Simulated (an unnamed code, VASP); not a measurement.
# Cross-check of GeSe2 between VASP and the unnamed code, part 2 of 2

Wanted: the spread between two codes on one cell, functional and k mesh. The cell is taken from a series of runs on this material, whose earlier steps may have relaxed, scaled, displaced or heated it; both programs get it as it stands.

VASP 6.6.1 and the unnamed code.

So far: The starting structure; the unnamed code: zone-centre phonons, PBE.

### Step 3. VASP: zone-centre phonons, PBE

Level of this step: PBE; plane waves and PAW (Ge_d, Se) (VASP).

The same cell, functional, mesh and smearing now go to VASP, with its own data sets.

Lines of VASP's logs that name or quote its potential files are left out.

The input, INCAR:

```
SYSTEM = GeSe2
PREC = Accurate
ENCUT = 500
EDIFF = 1E-08
NELM = 120
ISMEAR = 1
SIGMA = 0.2
LREAL = .FALSE.
ALGO = Normal
GGA = PE
NBANDS = 19
LORBIT = 11
LWAVE = .FALSE.
LCHARG = .FALSE.
ISIF = 2
IBRION = 8
LASPH = .TRUE.
GGA_COMPAT = .FALSE.
NELMDL = -8
KPAR = 2
```

The input, POSCAR:

```
GeSe2
1.0
    3.6401568862      0.0000000000      0.0000000000
   -1.8200784431      3.0606488711      0.0000000000
    0.0000000000      0.0000000000     30.4600000000
Ge Se
1 2
Direct
    0.3330689550      0.6661379101      0.3282994091
    0.6667988558      0.3335977117      0.3833605429
    0.6667988558      0.3335977117      0.2732382754
```

The input, KPOINTS:

```
Automatic mesh
0
Gamma
15 15 1
0 0 0
```

Potentials, in the order of the species: Ge_d and Se (PBE family, release 64).

On the command line:

```sh
mpirun -np 2 vasp_std
```

Numbers of over 12 decimals in the logs are rounded to 6 here.

The log of the run:

```text
[banner, memory and clock lines left out]
running    2 mpi-ranks, on    1 nodes
 distrk:  each k-point on    1 cores,    2 groups
 distr:  one band on    1 cores,    1 groups

 POSCAR found type information on POSCAR GeSe
 POSCAR found :  2 types and       3 ions
 LDA part: xc-table for (Slater+PW92), standard interpolation
 POSCAR, INCAR and KPOINTS ok, starting setup
 FFT: planning ... GRIDC
 FFT: planning ... GRID_SOFT
 FFT: planning ... GRID
 WAVECAR not read
 entering main loop
       N       E                     dE             d eps       ncg     rms          rms(c)
DAV:   1     0.180384291381E+03    0.18038E+03   -0.10726E+04  2747   0.117E+03
DAV:   2     0.132465851845E+02   -0.16714E+03   -0.16182E+03  3222   0.230E+02
DAV:   3    -0.103531094299E+02   -0.23600E+02   -0.23435E+02  3240   0.104E+02
DAV:   4    -0.111378163816E+02   -0.78471E+00   -0.78218E+00  3334   0.241E+01
DAV:   5    -0.111681225868E+02   -0.30306E-01   -0.30304E-01  3590   0.442E+00
DAV:   6    -0.111684955132E+02   -0.37293E-03   -0.37292E-03  3508   0.424E-01
DAV:   7    -0.111685160851E+02   -0.20572E-04   -0.20572E-04  3692   0.964E-02
DAV:   8    -0.111685164997E+02   -0.41456E-06   -0.41433E-06  3523   0.113E-02    0.415E+00
DAV:   9    -0.110258645122E+02    0.14265E+00   -0.33690E-01  3548   0.596E+00    0.259E+00
DAV:  10    -0.110084387322E+02    0.17426E-01   -0.11808E-01  2593   0.175E+00    0.329E-01
DAV:  11    -0.110085178306E+02   -0.79098E-04   -0.89894E-03  2884   0.781E-01    0.184E-01
DAV:  12    -0.110085676781E+02   -0.49847E-04   -0.71357E-04  2859   0.174E-01    0.705E-02
DAV:  13    -0.110086271448E+02   -0.59467E-04   -0.24964E-04  3029   0.102E-01    0.254E-02
DAV:  14    -0.110086718167E+02   -0.44672E-04   -0.49763E-05  2549   0.511E-02    0.109E-02
[...]
DAV:  21    -0.110087741299E+02   -0.10607E-05   -0.68269E-09  2751   0.699E-04    0.213E-04
DAV:  22    -0.110087754602E+02   -0.13303E-05   -0.14535E-08  2419   0.464E-04    0.995E-05
DAV:  23    -0.110087759034E+02   -0.44323E-06   -0.53460E-09  2582   0.425E-04    0.123E-04
DAV:  24    -0.110087761193E+02   -0.21585E-06   -0.15913E-10  2534   0.175E-04    0.411E-05
DAV:  25    -0.110087762564E+02   -0.13718E-06    0.91958E-10  2269   0.160E-04    0.537E-05
DAV:  26    -0.110087763314E+02   -0.74923E-07    0.13445E-09  2415   0.996E-05    0.180E-05
DAV:  27    -0.110087763517E+02   -0.20358E-07    0.17309E-09  2188   0.641E-05    0.104E-05
DAV:  28    -0.110087763543E+02   -0.25661E-08    0.18540E-09  1869   0.393E-05
   1 F= -.11008776E+02 E0= -.11011278E+02  d E =0.750520E-02
 Linear response reoptimize wavefunctions to high precision
DAV:   1    -0.110087763560E+02   -0.17062E-08    0.18528E-09  2160   0.260E-05
DAV:   2    -0.110087763560E+02   -0.72760E-11    0.18576E-09  1661   0.160E-05
DAV:   3    -0.110087763560E+02    0.16371E-10    0.18622E-09  1525   0.121E-05
 Linear response DOF=           6
 Linear response progress:
  Degree of freedom:   1/  6
       N       E                     dE             d eps       ncg     rms          rms(c)
RMM:   1    -0.183821183541E+00   -0.18382E+00    0.64756E+00  4867   0.533E+01
RMM:   2    -0.189754269295E+00   -0.59331E-02   -0.10294E-02  7975   0.741E-01    0.522E-02
RMM:   3    -0.189681174777E+00    0.73095E-04   -0.61003E-04  8367   0.221E-01    0.321E-02
RMM:   4    -0.189409715130E+00    0.27146E-03   -0.69313E-05  8531   0.930E-02    0.343E-03
RMM:   5    -0.189412524110E+00   -0.28090E-05   -0.81073E-06  9087   0.356E-02    0.178E-03
RMM:   6    -0.189424168843E+00   -0.11645E-04   -0.22128E-06  9290   0.140E-02    0.552E-04
RMM:   7    -0.189427888081E+00   -0.37192E-05   -0.53220E-07  9264   0.517E-03    0.234E-04
RMM:   8    -0.189428529432E+00   -0.64135E-06   -0.39919E-07  9223   0.231E-03    0.378E-05
RMM:   9    -0.189428823309E+00   -0.29388E-06   -0.31664E-07  9504   0.963E-04    0.260E-05
RMM:  10    -0.189428986636E+00   -0.16333E-06   -0.18171E-07  9467   0.468E-04    0.599E-06
RMM:  11    -0.189429056232E+00   -0.69597E-07   -0.14251E-07  9795   0.224E-04    0.471E-06
RMM:  12    -0.189429120326E+00   -0.64093E-07   -0.77362E-08  9848   0.117E-04    0.131E-06
RMM:  13    -0.189429101374E+00    0.18952E-07   -0.47310E-08  9257   0.650E-05    0.202E-06
RMM:  14    -0.189429120890E+00   -0.19516E-07   -0.35646E-08  9201   0.384E-05    0.822E-07
RMM:  15    -0.189429122327E+00   -0.14371E-08   -0.22723E-08  6823   0.235E-05    0.109E-06
 first order change of Fermi-energy   0.31958E-04
 force on displaced ion       1 direction 1 :  -2.682   0.001   0.000
 Linear response progress:
  Degree of freedom:   2/  6
       N       E                     dE             d eps       ncg     rms          rms(c)
RMM:   1    -0.183496737226E+00   -0.18350E+00    0.65276E+00  2755   0.534E+01
RMM:   2    -0.189428663418E+00   -0.59319E-02   -0.10202E-02  4521   0.742E-01    0.525E-02
RMM:   3    -0.189363634959E+00    0.65028E-04   -0.63679E-04  4731   0.219E-01    0.322E-02
RMM:   4    -0.189090563129E+00    0.27307E-03   -0.84227E-05  4883   0.929E-02    0.342E-03
RMM:   5    -0.189091119385E+00   -0.55626E-06   -0.14618E-05  5243   0.359E-02    0.172E-03
RMM:   6    -0.189101076113E+00   -0.99567E-05   -0.23017E-06  5284   0.140E-02    0.606E-04
RMM:   7    -0.189105505265E+00   -0.44292E-05   -0.46995E-07  5276   0.517E-03    0.230E-04
[...]
Linear response progress:
  Degree of freedom:   3/  6
       N       E                     dE             d eps       ncg     rms          rms(c)
RMM:   1    -0.209284966023E+00   -0.20928E+00    0.63313E+00  2765   0.545E+01
RMM:   2    -0.215009785125E+00   -0.57248E-02   -0.11737E-02  4458   0.758E-01    0.101E-01
RMM:   3    -0.214744649520E+00    0.26514E-03   -0.86969E-04  4811   0.252E-01    0.735E-02
RMM:   4    -0.214554511071E+00    0.19014E-03   -0.22604E-04  4937   0.110E-01    0.401E-02
RMM:   5    -0.214325542577E+00    0.22897E-03   -0.68879E-05  4979   0.669E-02    0.868E-03
RMM:   6    -0.214339365631E+00   -0.13823E-04   -0.11590E-05  5378   0.226E-02    0.365E-03
RMM:   7    -0.214373819390E+00   -0.34454E-04   -0.17262E-06  5218   0.886E-03    0.948E-04
RMM:   8    -0.214374026730E+00   -0.20734E-06   -0.38799E-07  5183   0.420E-03    0.416E-04
RMM:   9    -0.214376932839E+00   -0.29061E-05   -0.43221E-07  5307   0.203E-03    0.125E-04
RMM:  10    -0.214377879343E+00   -0.94650E-06   -0.10930E-06  5289   0.111E-03    0.670E-05
RMM:  11    -0.214378163873E+00   -0.28453E-06   -0.12082E-06  5214   0.696E-04    0.495E-05
RMM:  12    -0.214377994361E+00    0.16951E-06   -0.10049E-06  5312   0.449E-04    0.142E-05
RMM:  13    -0.214378023918E+00   -0.29557E-07   -0.75789E-07  5498   0.249E-04    0.103E-05
RMM:  14    -0.214378066932E+00   -0.43014E-07   -0.51906E-07  5319   0.195E-04    0.594E-06
RMM:  15    -0.214378072611E+00   -0.56789E-08   -0.33553E-07  5563   0.110E-04    0.541E-06
RMM:  16    -0.214378161412E+00   -0.88801E-07   -0.23929E-07  5310   0.873E-05    0.212E-06
RMM:  17    -0.214378155054E+00    0.63579E-08   -0.14582E-07  5457   0.494E-05    0.164E-06
RMM:  18    -0.214378166478E+00   -0.11424E-07   -0.10825E-07  5264   0.411E-05    0.750E-07
RMM:  19    -0.214378166426E+00    0.51872E-10   -0.73752E-08  4986   0.225E-05    0.787E-07
 first order change of Fermi-energy   0.63324E-03
 force on displaced ion       1 direction 3 :   0.000   0.030  -5.381
 Linear response progress:
  Degree of freedom:   4/  6
       N       E                     dE             d eps       ncg     rms          rms(c)
RMM:   1    -0.752337210615E-01   -0.75234E-01    0.48019E-02  9603   0.127E+00
RMM:   2    -0.751469048302E-01    0.86816E-04   -0.38158E-03  7513   0.323E-01    0.896E-02
RMM:   3    -0.753734869766E-01   -0.22658E-03   -0.15882E-04  7799   0.718E-02    0.471E-02
RMM:   4    -0.756879662120E-01   -0.31448E-03   -0.53696E-05  8492   0.424E-02    0.672E-03
RMM:   5    -0.756948356778E-01   -0.68695E-05   -0.20392E-06  8782   0.908E-03    0.195E-03
RMM:   6    -0.756940367133E-01    0.79896E-06   -0.11278E-07  8864   0.234E-03    0.914E-04
RMM:   7    -0.756995383652E-01   -0.55017E-05   -0.18241E-07  8866   0.105E-03    0.215E-04
RMM:   8    -0.757003622681E-01   -0.82390E-06   -0.14895E-07  8878   0.296E-04    0.102E-04
RMM:   9    -0.757008709628E-01   -0.50869E-06    0.31775E-08  8889   0.139E-04    0.404E-05
RMM:  10    -0.757007564373E-01    0.11453E-06    0.12573E-07  8770   0.833E-05    0.101E-05
RMM:  11    -0.757008349881E-01   -0.78551E-07    0.33662E-08  9330   0.226E-05    0.473E-06
RMM:  12    -0.757008671845E-01   -0.32196E-07    0.22730E-08  8715   0.958E-06    0.836E-07
RMM:  13    -0.757008683602E-01   -0.11757E-08    0.16230E-08  7287   0.244E-06    0.410E-07
 first order change of Fermi-energy  -0.17380E-04
 force on displaced ion       2 direction 1 :   0.794   0.007   0.000
 Linear response progress:
  Degree of freedom:   5/  6
       N       E                     dE             d eps       ncg     rms          rms(c)
RMM:   1    -0.746582404023E-01   -0.74658E-01    0.45463E-02  5436   0.127E+00
RMM:   2    -0.744244422495E-01    0.23380E-03   -0.38472E-03  4264   0.327E-01    0.889E-02
RMM:   3    -0.746589416936E-01   -0.23450E-03   -0.16067E-04  4387   0.734E-02    0.469E-02
RMM:   4    -0.749711996232E-01   -0.31226E-03   -0.56320E-05  4907   0.425E-02    0.104E-02
RMM:   5    -0.749786548342E-01   -0.74552E-05   -0.42572E-06  4860   0.994E-03    0.509E-03
RMM:   6    -0.749795510796E-01   -0.89625E-06   -0.73617E-07  4901   0.566E-03    0.116E-03
RMM:   7    -0.749814606637E-01   -0.19096E-05   -0.15300E-07  5055   0.137E-03    0.492E-04
RMM:   8    -0.749865706265E-01   -0.51100E-05   -0.53258E-08  4871   0.719E-04    0.817E-05
RMM:   9    -0.749868238146E-01   -0.25319E-06   -0.22246E-08  4977   0.207E-04    0.331E-05
RMM:  10    -0.749867596150E-01    0.64200E-07   -0.72052E-09  5015   0.939E-05    0.101E-05
RMM:  11    -0.749868024816E-01   -0.42867E-07   -0.15501E-08  5117   0.322E-05    0.623E-06
RMM:  12    -0.749868635353E-01   -0.61054E-07   -0.55096E-09  5064   0.267E-05    0.292E-06
RMM:  13    -0.749868700499E-01   -0.65146E-08   -0.40008E-09  5134   0.148E-05    0.241E-06
 first order change of Fermi-energy  -0.41517E-01
 force on displaced ion       2 direction 2 :   0.000   0.604  -0.161
 Linear response progress:
  Degree of freedom:   6/  6
       N       E                     dE             d eps       ncg     rms          rms(c)
RMM:   1    -0.120998264076E+00   -0.12100E+00    0.58114E-02  5078   0.147E+00
RMM:   2    -0.119133482326E+00    0.18648E-02   -0.59657E-03  4562   0.357E-01    0.903E-02
RMM:   3    -0.119120503856E+00    0.12978E-04   -0.18488E-04  4683   0.730E-02    0.533E-02
RMM:   4    -0.119122715806E+00   -0.22119E-05   -0.95864E-05  4719   0.379E-02    0.370E-02
RMM:   5    -0.119118221691E+00    0.44941E-05   -0.23902E-05  4858   0.231E-02    0.785E-03
RMM:   6    -0.119135768111E+00   -0.17546E-04   -0.91612E-07  4607   0.734E-03    0.291E-03
RMM:   7    -0.119139872529E+00   -0.41044E-05   -0.26176E-07  4906   0.339E-03    0.550E-04
RMM:   8    -0.119139647580E+00    0.22495E-06   -0.26544E-08  4642   0.158E-03    0.337E-04
RMM:   9    -0.119141381435E+00   -0.17339E-05   -0.73206E-08  4988   0.109E-03    0.163E-04
RMM:  10    -0.119143044347E+00   -0.16629E-05   -0.16763E-08  4751   0.666E-04    0.104E-04
RMM:  11    -0.119144215664E+00   -0.11713E-05    0.11100E-08  5126   0.451E-04    0.673E-05
RMM:  12    -0.119144575183E+00   -0.35952E-06    0.12245E-07  4841   0.301E-04    0.305E-05
RMM:  13    -0.119144625790E+00   -0.50607E-07    0.14972E-07  5214   0.151E-04    0.193E-05
RMM:  14    -0.119144619016E+00    0.67734E-08   -0.50067E-08  5264   0.998E-05    0.857E-06
 first order change of Fermi-energy   0.17298E-01
 force on displaced ion       2 direction 3 :  -0.000  -0.170  -6.376
 Linear response finished
```

Parts of OUTCAR (step 3):

```text
ion  position               nearest neighbor table
   1  0.333  0.666  0.328-   3 2.64   2 2.64   3 2.68   3 2.68   2 2.68   2 2.68
   2  0.667  0.334  0.383-   1 2.64   1 2.68   1 2.68
   3  0.667  0.334  0.273-   1 2.64   1 2.68   1 2.68

  LATTYP: Found a base centered orthorhombic cell.
 ALAT       =     3.6401568862
 B/A-ratio  =     1.6816027258
 C/A-ratio  =     8.3677712121

 Subroutine GETGRP returns: Found  4 space group operations
 (whereof  2 operations were pure point group operations)

The static configuration has the point symmetry C_1h.
 The point group associated with its full space group is C_2v.

 Found     64 irreducible k-points:

   k-points           NKPTS =     64   k-points in BZ     NKDIM =     64   number of bands    NBANDS=     19

   dimension x,y,z NGX =    28 NGY =   28 NGZ =  224
   dimension x,y,z NGXF=    56 NGYF=   56 NGZF=  448

   ENCUT  =  500.0 eV  36.75 Ry    6.06 a.u.   6.64  6.49 55.54*2*pi/ulx,y,z

   NELECT =      26.0000    total number of electrons

 k-points in reciprocal lattice and weights: Automatic mesh
   0.00000000  0.00000000  0.00000000       0.004
   0.06666667  0.00000000  0.00000000       0.018
   0.13333333 -0.00000000  0.00000000       0.018
   0.20000000 -0.00000000  0.00000000       0.018
   0.26666667 -0.00000000  0.00000000       0.018
   0.33333333 -0.00000000  0.00000000       0.018
   0.40000000 -0.00000000  0.00000000       0.018
   0.46666667  0.00000000  0.00000000       0.018
   0.00000000  0.06666667  0.00000000       0.009
[...]
0.00000000  0.46666667  0.00000000       0.009
   0.06666667  0.46666667  0.00000000       0.009

 average (electrostatic) potential at core
       1 -83.3020       2 -61.7990       3 -61.7990

  Total       -1.2186839     -0.4177276      0.0331882      0.0000000      0.0000000      0.0000000
  in kB       -5.7535801     -1.9721516      0.1566863      0.0000000      0.0000000      0.0000000
  external PRESSURE =      -2.5230151 kB  Pullay stress =       0.0000000 kB

  energy-cutoff  :      500.00
  volume of cell :      339.36
      direct lattice vectors                 reciprocal lattice vectors
     3.640156886  0.000000000  0.000000000     0.274713434  0.163364052  0.000000000
    -1.820078443  3.060648871  0.000000000     0.000000000  0.326728103  0.000000000
     0.000000000  0.000000000 30.460000000     0.000000000  0.000000000  0.032829941

 POSITION                                       TOTAL-FORCE (eV/Angst)
 -----------------------------------------------------------------------------------
     -0.00000      2.03881     10.00000         0.000000     -0.002136      0.000000
      1.82008      1.02103     11.67716         0.000000      0.001068      0.014911
      1.82008      1.02103      8.32284         0.000000      0.001068     -0.014911
 -----------------------------------------------------------------------------------
    total drift:                                0.000001     -0.001698     -0.000186

 Eigenvectors and eigenvalues of the dynamical matrix
 ----------------------------------------------------

   1 f  =    5.579724 THz    35.058439 2PiTHz  186.119554 cm-1    23.075873 meV
             X         Y         Z           dx          dy          dz
     -0.000000  2.038814 10.000000    -0.000000    0.056300   -0.000000
      1.820078  1.021025 11.677162     0.000000   -0.026817   -0.705476
      1.820078  1.021025  8.322838     0.000000   -0.026817    0.705476

   2 f  =    5.151406 THz    32.367240 2PiTHz  171.832418 cm-1    21.304495 meV
             X         Y         Z           dx          dy          dz
     -0.000000  2.038814 10.000000    -0.000000   -0.000000    0.826195
      1.820078  1.021025 11.677162     0.000000   -0.014785   -0.398098
      1.820078  1.021025  8.322838     0.000000    0.014785   -0.398098

   3 f  =    3.869265 THz    24.311312 2PiTHz  129.064803 cm-1    16.001989 meV
             X         Y         Z           dx          dy          dz
     -0.000000  2.038814 10.000000    -0.000000   -0.826046   -0.000000
      1.820078  1.021025 11.677162     0.000000    0.395626   -0.047999
      1.820078  1.021025  8.322838     0.000000    0.395626    0.047999

   4 f  =    3.615042 THz    22.713978 2PiTHz  120.584819 cm-1    14.950605 meV
             X         Y         Z           dx          dy          dz
     -0.000000  2.038814 10.000000    -0.831086    0.000000   -0.000000
      1.820078  1.021025 11.677162     0.393253   -0.000000    0.000000
      1.820078  1.021025  8.322838     0.393253   -0.000000    0.000000

   5 f/i=    0.002313 THz     0.014532 2PiTHz    0.077149 cm-1     0.009565 meV
             X         Y         Z           dx          dy          dz
     -0.000000  2.038814 10.000000    -0.000000   -0.560783   -0.000000
      1.820078  1.021025 11.677162    -0.000000   -0.585458   -0.000122
      1.820078  1.021025  8.322838    -0.000000   -0.585458    0.000122

   6 f/i=    0.011746 THz     0.073805 2PiTHz    0.391818 cm-1     0.048579 meV
             X         Y         Z           dx          dy          dz
     -0.000000  2.038814 10.000000     0.000000   -0.000000    0.563126
      1.820078  1.021025 11.677162     0.000000    0.000276    0.584333
      1.820078  1.021025  8.322838     0.000000   -0.000276    0.584333

   7 f/i=    0.022132 THz     0.139058 2PiTHz    0.738237 cm-1     0.091530 meV
             X         Y         Z           dx          dy          dz
     -0.000000  2.038814 10.000000     0.556144   -0.000000   -0.000000
      1.820078  1.021025 11.677162     0.587666   -0.000000   -0.000000
      1.820078  1.021025  8.322838     0.587666   -0.000000   -0.000000

   8 f/i=    2.913540 THz    18.306309 2PiTHz   97.185220 cm-1    12.049426 meV
             X         Y         Z           dx          dy          dz
     -0.000000  2.038814 10.000000    -0.000000    0.000000    0.017059
      1.820078  1.021025 11.677162    -0.000000    0.706952   -0.008554
      1.820078  1.021025  8.322838     0.000000   -0.706952   -0.008554

   9 f/i=    2.993288 THz    18.807384 2PiTHz   99.845347 cm-1    12.379240 meV
             X         Y         Z           dx          dy          dz
     -0.000000  2.038814 10.000000    -0.000000    0.000000   -0.000000
      1.820078  1.021025 11.677162    -0.707107   -0.000000   -0.000000
      1.820078  1.021025  8.322838     0.707107    0.000000   -0.000000

 ELASTIC MODULI CONTR FROM IONIC RELAXATION (kBar)
 Direction    XX          YY          ZZ          XY          YZ          ZX
 --------------------------------------------------------------------------------
 XX          -4.5935     -6.1406    -34.9093      0.0000     -0.0000     -0.0000
 YY          -6.1406     -9.1185    -46.3727      0.0000     -0.0000      0.0000
 ZZ         -34.9093    -46.3727   -265.3948      0.0000     -0.0000     -0.0000
 XY           0.0000      0.0000      0.0000     -0.0565     -0.0000     -0.0000
 YZ          -0.0000     -0.0000     -0.0000     -0.0000     -0.0707     -0.0000
 ZX          -0.0000      0.0000     -0.0000     -0.0000     -0.0000     -0.0000
 --------------------------------------------------------------------------------
```

### Step 4. Comparison

Known differences besides the potentials themselves: the unnamed code cuts the interaction across the vacuum, VASP repeats the sheet without a dipole correction; the data sets hold 46 valence electrons in the unnamed code (on its PAW soft_1 files) and 26 in VASP; the cutoff is 420 eV in the unnamed code and 500 eV in VASP. Total energies have different zeros and are not compared.

Both answers:

| quantity | unnamed code | VASP | difference |
| --- | --- | --- | --- |
| optical mode 1 (imaginary, printed as negative) (cm⁻¹) | -99.7 | -99.8 | +0.1 |
| optical mode 2 (imaginary, printed as negative) (cm⁻¹) | -97.0 | -97.2 | +0.2 |
| optical mode 3 (cm⁻¹) | 119.0 | 120.6 | -1.27 % |
| optical mode 4 (cm⁻¹) | 128.6 | 129.1 | -0.34 % |
| optical mode 5 (cm⁻¹) | 172.1 | 171.8 | +0.13 % |
| optical mode 6 (cm⁻¹) | 185.7 | 186.1 | -0.25 % |

Modes are paired by rising frequency, not by their patterns, so a pair may set unlike modes beside each other; they are those without the splitting of longitudinal modes. Where the cell holds vacuum, a pressure given here is an average over it and none of the material.

### Step 5. What came out

```yaml
r_m_s_difference_of_the_optical_zone_centre_modes_each_program_s_sorted_by_frequency_zone_centre_phonons_pbe: 0.69 cm⁻¹
difference_in_optical_mode_3_zone_centre_phonons_pbe: -1.3 %
```

The r.m.s. difference of the optical zone-centre modes, each program's sorted by frequency is 0.69 cm⁻¹ (zone-centre phonons, PBE). The data sets hold unlike numbers of valence electrons (46 in the unnamed code and 26 in VASP), so part of the differences may come from the potentials. Among the rows given in per cent, the largest difference of the zone-centre phonons, PBE pair is in optical mode 3, -1.3 %. Such differences can come from data sets, numerical settings and the points named under the comparisons, not from the functional's error against experiment.

[Lines on the potential files, build, host, timing and source positions are cut from VASP's logs without a mark.]

[Logs are printed without paths, hosts, clocks, repeated set-up lines and the standing remarks that a program may print on its own settings, such as how far it seeks lower states.]

[Hosts, paths, dates, database ids (printed as entryN), source tags and the programs' standing remarks are cut or masked in the printed files.]

[VASP runs that did not converge can be left out without a line of their own.]
